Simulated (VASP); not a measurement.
These are PBEsol GGA, VASP's PBE PAW potentials (set 64) (plane waves; VASP 6.6.1) values and carry that method's errors.

VASP ran on this input.

File POSCAR:
```
SiGe
1
    3.6506480089     0.0000000000    -0.0000000000
   -1.8253240045     3.1615538832     0.0000000000
    0.0000000000    -0.0000000000     5.7782801267
Si Ge
2 2
Direct
  0.0000000000   0.0000000000   0.0000000000
  0.0000000000   0.0000000000   0.5000000000
  0.3333330000   0.6666670000   0.2500000000
  0.6666670000   0.3333330000   0.7500000000
```

INCAR:
```
! general
SYSTEM =SiGe
PREC   =Accurate
ENCUT  =500
LREAL  =.FALSE.   ! projection in real space or not
LASPH  =.TRUE.   ! aspherical one-centre terms

! electronic loop
EDIFF  =1E-6   ! SCF stop (eV)
NELM   =100   ! most electronic steps
ALGO   =Normal   ! blocked Davidson
LMAXMIX=4

! smearing
ISMEAR =1   ! Methfessel-Paxton
SIGMA  =0.1

! functional
GGA    =PS

! ions
IBRION =2   ! conjugate gradients
NSW    =40   ! most ionic steps
ISIF   =3
EDIFFG =-0.02
PSTRESS=50   ! kbar

! output
LWAVE  =.FALSE.
LCHARG =.FALSE.
```

### KPOINTS
```
K-points
0
G
10 10 6
0 0 0
```

POTCAR, in this order: Si Ge_d (PBE.64 set). Program: vasp_std.

Task: Predict the energy per atom (σ→0), pressure, band gap (on the k-mesh).

Result: 
```yaml
energy per atom (σ→0): -5.053 eV/atom
band gap (on the k-mesh): none (metal, semimetal or under 0.01 eV)
pressure: 4.84 GPa
```

File OSZICAR:
```
...
DAV:   5    -0.203427367285E+02   -0.28011E-01   -0.27995E-01  3004   0.551E+00    0.490E+00
DAV:   6    -0.202555722654E+02    0.87164E-01   -0.68842E-02  3420   0.402E+00    0.276E+00
DAV:   7    -0.202144555840E+02    0.41117E-01   -0.42667E-02  3298   0.256E+00    0.215E-01
DAV:   8    -0.202136709468E+02    0.78464E-03   -0.58907E-03  3236   0.125E+00    0.103E-01
DAV:   9    -0.202136953891E+02   -0.24442E-04   -0.22532E-04  2970   0.152E-01    0.323E-02
DAV:  10    -0.202136952164E+02    0.17265E-06   -0.20258E-05  3426   0.612E-02    0.103E-02
DAV:  11    -0.202136951071E+02    0.10933E-06   -0.40233E-06  2486   0.355E-02
   1 F= -.18132424E+02 E0= -.18132201E+02  d E =-.181324E+02
```

The structure was generated: SiGe was put into the NiAs type type (P6_3/mmc), which need not be its known phase. It was relaxed first under an external pressure of 5 GPa.
